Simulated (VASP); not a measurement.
# SiHSBr: constrained RPA: how the levels kept from screening move one pair's Coulomb integrals

SiHSBr, molecule in box, 4 atoms in the cell. PBE, constrained RPA for the effective Coulomb interaction; PAW potentials S_GW, Si_GW, Br_GW, H_GW (PBE set).

Room added around the molecule (Å): 8; Target states: HOMO and LUMO; Empty bands asked for: 342; Cutoff of the response function (eV): 80.

## Input

INCAR.step1:
```
  ALGO = Normal
  EDIFF = 1E-7
  ENCUT = 420
  GGA = PE
  ISMEAR = -1
  LASPH = T
  LCHARG = F
  LWAVE = T
  NELM = 150
  PREC = Accurate
  SIGMA = 0.02
```

INCAR.step2, as INCAR.step1 but for:
```
- NELM = 150
+ LOPTICS = T
+ NBANDS = 351
+ NELM = 40
+ NELMIN = 12
```

INCAR.step3:
```
  ALGO = CRPA
  ENCUT = 420
  ENCUTGW = 80
  GGA = PE
  ISMEAR = -1
  LASPH = T
  LCHARG = F
  LOCALIZED_BASIS = BLOCH
  LWAVE = F
  NBANDS = 352
  NTARGET_STATES = 9 10
  PREC = Accurate
  PRECFOCK = Fast
  SIGMA = 0.02
```

INCAR.step4, as INCAR.step3 but for:
```
+ NCRPA_BANDS = 9 10
```

INCAR.step5 to INCAR.step6 change the same tag again: NCRPA_BANDS = 8 9 10 11, 7 8 9 10 11 12.

KPOINTS:
```
k-points
0
Gamma
  1 1 1
```

POSCAR:
```
SiHSBr
1.0
   11.2600000000      0.0000000000      0.0000000000
    0.0000000000     10.1000000000      0.0000000000
    0.0000000000      0.0000000000      9.9900000000
S Si Br H
1 1 1 1
Direct
    0.4709325100      0.6004009900      0.4344344300
    0.4532859700      0.4154703000      0.5353853800
    0.6446980500      0.3960148600      0.5997998000
    0.3553019500      0.6039851400      0.4002002000
```

Commands (each step's output is kept before the next begins):
```
cat potpaw_PBE.64/S_GW/POTCAR potpaw_PBE.64/Si_GW/POTCAR potpaw_PBE.64/Br_GW/POTCAR potpaw_PBE.64/H_GW/POTCAR > POTCAR
cp INCAR.step1 INCAR
mpirun -np 4 vasp_std > vasp.out
cp INCAR.step2 INCAR
mpirun -np 4 vasp_std > vasp.out
cp INCAR.step3 INCAR
mpirun -np 4 vasp_std > vasp.out
rm WFULL*.tmp
cp INCAR.step4 INCAR
mpirun -np 4 vasp_std > vasp.out
rm WFULL*.tmp
cp INCAR.step5 INCAR
mpirun -np 4 vasp_std > vasp.out
rm WFULL*.tmp
cp INCAR.step6 INCAR
mpirun -np 4 vasp_std > vasp.out
```

## Result

- Smallest screened Coulomb mean in the table (eV): 6.22
- Largest (eV): 6.32

The same integrals with different levels kept from screening:

| Transitions left out of the screening | Number of target states | Screened Coulomb mean (eV) | Screened exchange between states (eV) | Bare exchange between states (eV) |
|---|---|---|---|---|
| nothing | 2 | 6.22 | 0.27 | 0.74 |
| HOMO and LUMO (bands 9 to 10) | 2 | 6.22 | 0.42 | 0.74 |
| HOMO-1 to LUMO+1 (bands 8 to 11) | 2 | 6.27 | 0.42 | 0.74 |
| HOMO-2 to LUMO+2 (bands 7 to 12) | 2 | 6.32 | 0.44 | 0.74 |

Target levels:

| Band | Energy (eV) | Occupation |
|---|---|---|
| 9 | -5.63 | 1.00 |
| 10 | -2.80 | 0.00 |

VASP 6.6.1 took 103 s on 4 cores (Intel Xeon 6975P-C (Granite Rapids)), a shared host.
